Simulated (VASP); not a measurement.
Given:

```
MnAs
1.0
    0.00000     2.74113     2.74113
    2.74113     0.00000     2.74113
    2.74113     2.74113     0.00000
Mn As
1 1
Direct
  0.00000   0.00000   0.00000
  0.25000   0.25000   0.25000
```
Starting moments (μB, in the order of the record's atoms Mn As): 3.2 -0.2.

These are PBEsol GGA, VASP's PBE PAW potentials (set 64) (plane waves; VASP 6.6.1) values and carry that method's errors. Numerical set-up: 400 eV cut-off, Gaussian smearing of 0.050 eV, potentials Mn_pv As.

**Question.** Give the spin-up energies of bands 5 to 13 at the high-symmetry points, in eV from the Fermi level.

**Answer.** 
| band | Γ | X | U | L | W |
|---|---|---|---|---|---|
| 5 | -3.80 | -5.15 | -4.67 | -4.93 | -4.35 |
| 6 | -3.80 | -2.93 | -3.42 | -3.60 | -3.95 |
| 7 | -3.80 | -2.93 | -3.18 | -3.60 | -2.94 |
| 8 | -2.55 | -2.47 | -2.68 | -2.38 | -2.41 |
| 9 | -2.55 | -2.33 | -2.41 | -2.38 | -2.17 |
| 10 | 3.20 | -1.79 | -1.80 | -1.97 | -2.13 |
| 11 | 3.20 | -0.75 | -1.22 | 1.51 | -1.53 |
| 12 | 3.20 | -0.75 | -0.01 | 1.51 | -0.53 |
| 13 | 3.68 | 3.93 | 4.75 | 4.74 | 6.63 |

**Question.** Give the spin-down energies of bands 5 to 13 at the high-symmetry points, in eV from the Fermi level.

**Answer.** 
```
band      Γ      X      U      L      W
----  -----  -----  -----  -----  -----
5     -2.28  -4.50  -3.98  -4.64  -3.54
6     -2.28  -1.89  -3.05  -2.06  -3.38
7     -2.28  -1.89  -1.91  -2.06  -2.16
8      0.64  -0.46  -0.32   0.61  -0.43
9      0.64   0.87   0.64   0.73   0.35
10     3.99   1.01   0.75   0.73   0.99
11     4.50   1.11   1.50   2.80   1.19
12     4.50   1.11   1.84   2.80   2.03
13     4.50   5.12   5.72   5.32   7.25
```

It has no gap at this level: it comes out as a metal or semimetal.

The structure was generated: MnAs was put into the zinc blende type (F-43m), which need not be its known phase. It was relaxed first, which changed the volume by -22 %.
